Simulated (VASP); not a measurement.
Given:

```
NiSi2
1.0
    0.00000     2.67882     2.67882
    2.67882     0.00000     2.67882
    2.67882     2.67882     0.00000
Si Ni
2 1
Direct
  0.25000   0.25000   0.25000
  0.75000   0.75000   0.75000
  0.00000   0.00000   0.00000
```

Calculation: LDA (Ceperley-Alder, Perdew-Zunger), VASP's LDA PAW potentials (set 64) (plane waves; VASP). Run with 480 eV cut-off, 14×14×14 Γ-centred mesh, first-order Methfessel-Paxton smearing of 0.10 eV, potentials Si Ni.

Each row applies one change to this cell, which was relaxed at other settings and keeps the small stress of the first row; at a fixed cut-off the stress holds a Pulay part, so it need not integrate to ΔE exactly. Stress is in GPa, positive when the cell is compressed.

```
change                                    ΔE (meV/atom)         σxx         σyy         σzz  largest shear component, with its sign (GPa)  largest force (eV/Å)
----------------------------------------  -------------  ----------  ----------  ----------  --------------------------------------------  --------------------
none                                                0.0       -0.34       -0.34       -0.34                                          0.00                 0.000
biaxial strain of +0.5 % in the xy plane            0.9       -2.01       -2.01       -1.78                                          0.00                 0.000
biaxial strain of -0.5 % in the xy plane            0.5        1.43        1.43        1.15                                          0.00                 0.000
biaxial strain of +1.0 % in the xy plane            3.2       -3.61       -3.61       -3.15                                          0.00                 0.000
biaxial strain of -1.0 % in the xy plane            2.4        3.28        3.28        2.71                                          0.00                 0.000
biaxial strain of -1.5 % in the xy plane     (withheld)  (withheld)  (withheld)  (withheld)                                    (withheld)            (withheld)
biaxial strain of -2.0 % in the xy plane           10.6        7.14        7.14        6.16                                          0.00                 0.000
biaxial strain of -2.5 % in the xy plane     (withheld)  (withheld)  (withheld)  (withheld)                                    (withheld)            (withheld)
```

Q: What belongs in the gaps?

A: 
- biaxial strain of -2.5 % in the xy plane, ΔE (meV/atom): 17.1
- biaxial strain of -2.5 % in the xy plane, σxx: 9.24
- biaxial strain of -2.5 % in the xy plane, σyy: 9.24
- biaxial strain of -2.5 % in the xy plane, σzz: 7.97
- biaxial strain of -2.5 % in the xy plane, largest shear component, with its sign (GPa): 0.00
- biaxial strain of -2.5 % in the xy plane, largest force (eV/Å): 0.000
- biaxial strain of -1.5 % in the xy plane, ΔE (meV/atom): 5.8
- biaxial strain of -1.5 % in the xy plane, σxx: 5.19
- biaxial strain of -1.5 % in the xy plane, σyy: 5.19
- biaxial strain of -1.5 % in the xy plane, σzz: 4.39
- biaxial strain of -1.5 % in the xy plane, largest shear component, with its sign (GPa): 0.00
- biaxial strain of -1.5 % in the xy plane, largest force (eV/Å): 0.000

Failed runs are left out, and for metals the shear rows, which the mesh's noise covers.

The compound is NiSi2 in the fluorite structure. The run is not spin-polarised, so no magnetic state was tried.
